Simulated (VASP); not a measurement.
Here is the system:

```
CELL_PARAMETERS angstrom
      4.18510     0.00000     0.00000
      0.00000     4.18510     0.00000
      0.00000     0.00000     4.18510
ATOMIC_POSITIONS crystal
  Rb 0.00000 0.00000 0.00000
  V  0.50000 0.50000 0.50000
  F  0.00000 0.50000 0.50000
  F  0.50000 0.00000 0.50000
  F  0.50000 0.50000 0.00000
```

Calculation: r2SCAN meta-GGA, VASP's PBE PAW potentials (set 64) (plane waves; VASP 6.6.1). Settings: 520 eV cut-off, 6×6×6 Γ-centred mesh, tetrahedra with Blöchl corrections, potentials Rb_sv V_sv F.

The run has a spin-polarised start. It also computes the bands along high-symmetry lines, with 10 k-points per line, and the time includes this.

The job: RbVF3 (space group Pm-3m), 5 atoms, r2SCAN, static run, 520 eV, 6×6×6 Γ-centred mesh. Roughly how much core time does it take on a busy server core?

About 3 core-minutes (one run on a shared machine, a rough figure). It had 20 irreducible k-points, 26 bands, up to 2008 plane waves and 20 electronic steps.

The structure comes from a computed database's RbVF3 entry (Pm-3m); how it stands against other phases isn't given here. It was relaxed first.
